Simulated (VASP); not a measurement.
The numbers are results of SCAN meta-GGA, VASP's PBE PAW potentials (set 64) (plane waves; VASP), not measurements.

A VASP calculation is set up with these files.

POSCAR:
```
Na
1
   -2.0721363849     2.0721363849     2.0721363849
    2.0721363849    -2.0721363849     2.0721363849
    2.0721363849     2.0721363849    -2.0721363849
Na
1
Direct
  0.0000000000   0.0000000000   0.0000000000
```

File KPOINTS:
```
Automatic mesh
0
G
  12 12 12
```

**INCAR**
```
ENCUT=520
ISMEAR=1   ! Methfessel-Paxton
LCHARG=F
PREC=Accurate
ISIF=2   ! forces and stress, cell fixed
LWAVE=F
LASPH=T
LMIXTAU=T
ALGO=Normal   ! blocked Davidson
EDIFF=1E-7   ! SCF stop (eV)
NELM=100   ! most electronic steps
METAGGA=SCAN
LREAL=F
SYSTEM=Na
SIGMA=0.1   ! width (eV)
```

POTCAR, in this order: Na_pv (PBE.64 set). Program: vasp_std.

The resulting files:

OSZICAR:
```
       N       E                     dE             d eps       ncg     rms          rms(c)
DAV:   1     0.178227525179E+02    0.17823E+02   -0.40983E+03  1008   0.870E+02
DAV:   2    -0.419549392701E+01   -0.22018E+02   -0.22006E+02  1022   0.144E+02
DAV:   3    -0.466010969863E+01   -0.46462E+00   -0.46462E+00  1309   0.301E+01
DAV:   4    -0.466417707421E+01   -0.40674E-02   -0.40674E-02  1288   0.248E+00
DAV:   5    -0.466423270593E+01   -0.55632E-04   -0.55632E-04  1246   0.246E-01    0.212E-01
DAV:   6    -0.395943938460E+01    0.70479E+00   -0.14324E-01  1029   0.715E+00    0.336E-01
DAV:   7    -0.418765107053E+01   -0.22821E+00   -0.19155E-01  1043   0.484E+00    0.252E-01
DAV:   8    -0.421765368846E+01   -0.30003E-01   -0.25988E-02  1008   0.207E+00    0.178E-01
DAV:   9    -0.422180897814E+01   -0.41553E-02   -0.19480E-02  1015   0.232E+00    0.515E-02
DAV:  10    -0.420473715083E+01    0.17072E-01   -0.20391E-03  1022   0.611E-01    0.463E-02
DAV:  11    -0.421240561670E+01   -0.76685E-02   -0.24771E-03  1008   0.929E-01    0.185E-02
DAV:  12    -0.419826077109E+01    0.14145E-01   -0.10421E-02  1008   0.149E+00    0.916E-03
DAV:  13    -0.420021231890E+01   -0.19515E-02   -0.12353E-03  1008   0.429E-01    0.744E-03
DAV:  14    -0.419995257493E+01    0.25974E-03   -0.84756E-05  1064   0.132E-01    0.753E-03
DAV:  15    -0.419945254643E+01    0.50003E-03   -0.30628E-04  1008   0.264E-01    0.742E-03
DAV:  16    -0.419887412672E+01    0.57842E-03   -0.99017E-05  1008   0.109E-01    0.779E-03
DAV:  17    -0.419901264173E+01   -0.13852E-03   -0.59318E-05  1008   0.113E-01    0.946E-03
DAV:  18    -0.420060813613E+01   -0.15955E-02   -0.10506E-03  1008   0.358E-01    0.656E-03
DAV:  19    -0.420133805671E+01   -0.72992E-03   -0.43245E-04  1008   0.251E-01    0.721E-03
DAV:  20    -0.420229784707E+01   -0.95979E-03   -0.37301E-03  1008   0.763E-01    0.608E-03
DAV:  21    -0.420234059009E+01   -0.42743E-04   -0.63313E-05  1071   0.120E-01    0.599E-03
DAV:  22    -0.420234675899E+01   -0.61689E-05   -0.79519E-07  1295   0.135E-02    0.595E-03
DAV:  23    -0.420236383976E+01   -0.17081E-04   -0.22928E-05  1008   0.634E-02    0.682E-03
DAV:  24    -0.420222184628E+01    0.14199E-03   -0.19408E-04  1008   0.199E-01    0.388E-03
DAV:  25    -0.420231101780E+01   -0.89172E-04   -0.38229E-04  1008   0.236E-01    0.298E-03
DAV:  26    -0.420229823551E+01    0.12782E-04   -0.21647E-04  1008   0.229E-01    0.447E-03
DAV:  27    -0.420231965398E+01   -0.21418E-04   -0.27505E-05  1022   0.740E-02    0.191E-03
DAV:  28    -0.420235138044E+01   -0.31726E-04   -0.14651E-05  1022   0.506E-02    0.550E-04
DAV:  29    -0.420235157591E+01   -0.19547E-06   -0.16414E-07  1351   0.445E-03    0.583E-04
DAV:  30    -0.420235243224E+01   -0.85633E-06   -0.12745E-07  1008   0.519E-03    0.617E-04
DAV:  31    -0.420235626855E+01   -0.38363E-05   -0.19866E-05  1008   0.676E-02    0.110E-03
DAV:  32    -0.420235187068E+01    0.43979E-05   -0.11029E-05  1008   0.470E-02    0.915E-04
DAV:  33    -0.420235364014E+01   -0.17695E-05   -0.38758E-07  1022   0.996E-03    0.108E-03
DAV:  34    -0.420235236922E+01    0.12709E-05   -0.16974E-06  1008   0.212E-02    0.115E-03
DAV:  35    -0.420234470994E+01    0.76593E-05   -0.10430E-05  1008   0.506E-02    0.963E-04
DAV:  36    -0.420234205519E+01    0.26547E-05   -0.44230E-06  1008   0.322E-02    0.388E-04
DAV:  37    -0.420234110970E+01    0.94549E-06   -0.14080E-06  1022   0.176E-02    0.322E-04
DAV:  38    -0.420234149530E+01   -0.38560E-06   -0.88829E-08  1036   0.419E-03    0.309E-04
DAV:  39    -0.420233943162E+01    0.20637E-05   -0.10775E-07  1022   0.492E-03    0.229E-04
DAV:  40    -0.420233898389E+01    0.44773E-06   -0.40252E-08  1015   0.288E-03    0.177E-04
DAV:  41    -0.420233827051E+01    0.71338E-06   -0.13643E-08   889   0.159E-03    0.132E-04
DAV:  42    -0.420233726390E+01    0.10066E-05   -0.14848E-08   847   0.151E-03    0.743E-05
DAV:  43    -0.420233674249E+01    0.52141E-06   -0.43633E-09   525   0.746E-04    0.379E-05
DAV:  44    -0.420233651821E+01    0.22429E-06   -0.84033E-09   623   0.126E-03    0.259E-05
DAV:  45    -0.420233626449E+01    0.25371E-06   -0.17316E-09   525   0.494E-04    0.991E-06
DAV:  46    -0.420233629499E+01   -0.30498E-07   -0.79115E-10   511   0.358E-04
   1 F= -.42023363E+01 E0= -.42020830E+01  d E =-.760003E-03
```

### OUTCAR
```
------------------------ aborting loop because EDIFF is reached ----------------------------------------
  FORCE on cell =-STRESS in cart. coord.  units (eV):
  Direction    XX          YY          ZZ          XY          YZ          ZX
  --------------------------------------------------------------------------------------
  Total        0.1452433      0.1452433      0.1452433     -0.0000000      0.0000000      0.0000000
  in kB        6.5387040      6.5387040      6.5387040     -0.0000000      0.0000000      0.0000000
  external PRESSURE =       6.5387040 kB  Pullay stress =       0.0000000 kB
  volume of cell :       35.59
      direct lattice vectors                 reciprocal lattice vectors
    -2.072136385  2.072136385  2.072136385     0.000000000  0.241296858  0.241296858
     2.072136385 -2.072136385  2.072136385     0.241296858  0.000000000  0.241296858
     2.072136385  2.072136385 -2.072136385     0.241296858  0.241296858  0.000000000
 POSITION                                       TOTAL-FORCE (eV/Angst)
 -----------------------------------------------------------------------------------
      0.00000      0.00000      0.00000         0.000000      0.000000      0.000000
 -----------------------------------------------------------------------------------
    total drift:                               -0.000000     -0.000000     -0.000000
  FREE ENERGIE OF THE ION-ELECTRON SYSTEM (eV)
  ---------------------------------------------------
  free  energy   TOTEN  =        -4.2023362950 eV

  energy  without entropy=       -4.2015762925  energy(sigma->0) =       -4.20208296
```
(Selected blocks of OUTCAR.)

OUTCAR:
```
 val. band max:        0.3752941735   @ k =  -0.3333   0.4167   0.1667

 cond. band min:       0.4911696950   @ k =   0.3333   0.1667  -0.0000


 Fermi energy:         0.4055875883

 k-point     1 :       0.0000    0.0000    0.0000
  band No.  band energies     occupation
      1     -25.5588      2.00000
      2     -25.5588      2.00000
      3     -25.5581      2.00000
      4      -3.0080      2.00000
      5      12.6220      0.00000
      6      12.6245      0.00000
      7      12.6245      0.00000

 k-point     2 :       0.0833    0.0000    0.0000
  band No.  band energies     occupation
      1     -25.5611      2.00000
      2     -25.5594      2.00000
      3     -25.5588      2.00000
      4      -2.8785      2.00000
      5      11.1714      0.00000
      6      11.9142      0.00000
      7      12.2554      0.00000

 k-point     3 :       0.1667    0.0000    0.0000
  band No.  band energies     occupation
      1     -25.5685      2.00000
      2     -25.5620      2.00000
      3     -25.5588      2.00000
      4      -2.4919      2.00000
      5       8.9183      0.00000
      6      10.9072      0.00000
      7      11.5997      0.00000

 k-point     4 :       0.2500    0.0000    0.0000
  band No.  band energies     occupation
      1     -25.5786      2.00000
      2     -25.5654      2.00000
      3     -25.5587      2.00000
      4      -1.8543      2.00000
      5       6.7836      0.00000
      6      10.0706      0.00000
      7      11.0086      0.00000

 k-point     5 :       0.3333    0.0000    0.0000
  band No.  band energies     occupation
      1     -25.5886      2.00000
      2     -25.5688      2.00000
      3     -25.5587      2.00000
      4      -0.9750      2.00000
      5       4.8314      0.00000
      6       9.4617      0.00000
      7      10.5687      0.00000

 k-point     6 :       0.4167    0.0000    0.0000
  band No.  band energies     occupation
      1     -25.5959      2.00000
...
```

The crystal is Na in the bcc structure, a metal: the apparent gap between "val. band max" and "cond. band min" comes only from the finite k-mesh. This cell is one point of a volume scan, at 0.94 of the reference volume.
